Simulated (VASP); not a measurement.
```
PbSe
1.0
    4.39571     0.00000     0.00000
    0.00000     6.21647     0.00000
    0.00000     0.00000    28.42357
Pb Se
6 6
Direct
  0.00000   0.00000   0.30669
  0.50000   0.50000   0.38401
  0.00000   0.00000   0.46134
  0.50000   0.50000   0.53866
  0.00000   0.00000   0.61599
  0.50000   0.50000   0.69331
  0.50000   0.00000   0.38401
  0.00000   0.50000   0.30669
  0.50000   0.00000   0.53866
  0.00000   0.50000   0.46134
  0.50000   0.00000   0.69331
  0.00000   0.50000   0.61599
```

These are PBE GGA, VASP's PBE PAW potentials (set 64) (plane waves; VASP) values and carry that method's errors. Settings: PREC = Normal, EDIFF = 1E-5, 400 eV cut-off, 5×4×1 Γ-centred mesh, Gaussian smearing of 0.050 eV, potentials Pb_d Se.

Q: The ions are relaxed. Give the cell that the relaxation ends in.

A: 
```
PbSe
1.0
    4.39571     0.00000     0.00000
    0.00000     6.21647     0.00000
    0.00000     0.00000    28.42357
Pb Se
6 6
Direct
  0.00000   0.00000   0.30874
  0.50000   0.50000   0.37365
  0.00000   0.00000   0.46655
  0.50000   0.50000   0.53345
  0.00000   0.00000   0.62635
  0.50000   0.50000   0.69126
  0.50000   0.00000   0.37446
  0.00000   0.50000   0.30696
  0.50000   0.00000   0.53456
  0.00000   0.50000   0.46544
  0.50000   0.00000   0.69304
  0.00000   0.50000   0.62554
```

Q: How much energy does the relaxation gain?

A: The energy (σ→0) changes by -58.4 meV/atom, in 17 ionic steps.

The cell is a thin slab with vacuum, built from PbSe (rock salt): (110) face.
